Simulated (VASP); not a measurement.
Calculation: PBEsol GGA, VASP's PBE PAW potentials (set 64) (plane waves; VASP 6.6.1).

VASP input:

File POSCAR:
```
HgTe
1
    4.5180791942     0.0000000000     0.0000000000
    0.0000000000     4.5180791942     0.0000000000
    0.0000000000     0.0000000000     6.6887862805
Hg Te
2 2
Direct
  0.0000000000   0.0000000000   0.0000000000
  0.5000000000   0.5000000000   0.5000000000
  0.5000000000   0.0000000000   0.2500000000
  0.0000000000   0.5000000000   0.7500000000
```

### KPOINTS
```
Regular mesh
0
Gamma
7 7 5
```

INCAR:
```
SYSTEM  =  HgTe
PREC  =  Accurate; ENCUT  =  500; LREAL  =  .FALSE.
LASPH  =  .TRUE.
EDIFF  =  1E-6; NELM  =  100; ALGO  =  Normal
LMAXMIX  =  6
ISMEAR  =  1; SIGMA  =  0.1
GGA  =  PS
IBRION  =  2; NSW  =  30; ISIF  =  3
EDIFFG  =  -0.01
LWAVE  =  .FALSE.; LCHARG  =  .FALSE.
LATTICE_CONSTRAINTS  =  .FALSE. .FALSE. .TRUE.
```

POTCAR, in this order: Hg Te (PBE.64 set). Program: vasp_std.

The run wrote:

**OSZICAR**
```
       N       E                     dE             d eps       ncg     rms          rms(c)
DAV:   1     0.234559603937E+03    0.23456E+03   -0.15697E+04  1320   0.138E+03
DAV:   2     0.340077239806E+01   -0.23116E+03   -0.22533E+03  1446   0.314E+02
DAV:   3    -0.903903642822E+01   -0.12440E+02   -0.12375E+02  1566   0.727E+01
DAV:   4    -0.920529680148E+01   -0.16626E+00   -0.16611E+00  1668   0.783E+00
DAV:   5    -0.920683838661E+01   -0.15416E-02   -0.15414E-02  1578   0.785E-01    0.109E+01
DAV:   6    -0.875554261777E+01    0.45130E+00   -0.12563E+00  1440   0.132E+01    0.843E+00
DAV:   7    -0.874432179174E+01    0.11221E-01   -0.41186E-01  1380   0.386E+00    0.289E+00
DAV:   8    -0.873761129164E+01    0.67105E-02   -0.52210E-02  1404   0.245E+00    0.928E-01
DAV:   9    -0.873757956649E+01    0.31725E-04   -0.45029E-03  1458   0.708E-01    0.297E-01
DAV:  10    -0.873747067540E+01    0.10889E-03   -0.58114E-04  1496   0.237E-01    0.512E-02
DAV:  11    -0.873748182655E+01   -0.11151E-04   -0.23182E-04  1386   0.130E-01    0.529E-02
DAV:  12    -0.873747718313E+01    0.46434E-05   -0.19231E-05  1464   0.433E-02    0.382E-02
DAV:  13    -0.873747539079E+01    0.17923E-05   -0.14972E-05  1452   0.264E-02    0.212E-02
DAV:  14    -0.873747579589E+01   -0.40510E-06   -0.16647E-06  1018   0.872E-03
   1 F= -.87374758E+01 E0= -.87374167E+01  d E =-.873748E+01
```

**OUTCAR**
```
------------------------ aborting loop because EDIFF is reached ----------------------------------------
  FORCE on cell =-STRESS in cart. coord.  units (eV):
  Direction    XX          YY          ZZ          XY          YZ          ZX
  --------------------------------------------------------------------------------------
  Total        0.6806593      0.6806593     -0.0144487      0.0000000      0.0000000      0.0000000
  in kB        7.9870306      7.9870306     -0.1695445      0.0000000      0.0000000      0.0000000
  external PRESSURE =       5.2681722 kB  Pullay stress =       0.0000000 kB
  volume of cell :      136.54
      direct lattice vectors                 reciprocal lattice vectors
     4.518079194  0.000000000  0.000000000     0.221332995  0.000000000  0.000000000
     0.000000000  4.518079194  0.000000000     0.000000000  0.221332995  0.000000000
     0.000000000  0.000000000  6.688786280     0.000000000  0.000000000  0.149503955
 POSITION                                       TOTAL-FORCE (eV/Angst)
 -----------------------------------------------------------------------------------
      0.00000      0.00000      0.00000         0.000000     -0.000000      0.000000
      2.25904      2.25904      3.34439        -0.000000     -0.000000     -0.000000
      2.25904      0.00000      1.67220         0.000000      0.000000      0.000000
      0.00000      2.25904      5.01659         0.000000      0.000000      0.000000
 -----------------------------------------------------------------------------------
    total drift:                                0.000000      0.000000      0.000000
  FREE ENERGIE OF THE ION-ELECTRON SYSTEM (eV)
  ---------------------------------------------------
  free  energy   TOTEN  =        -8.7374757959 eV

  energy  without entropy=       -8.7372984688  energy(sigma->0) =       -8.73741669

 reached required accuracy - stopping structural energy minimisation
```
(Selected blocks of OUTCAR.)

The compound is HgTe in the zinc blende structure. This cell is a film held at an in-plane strain of -2 % and -2 %.
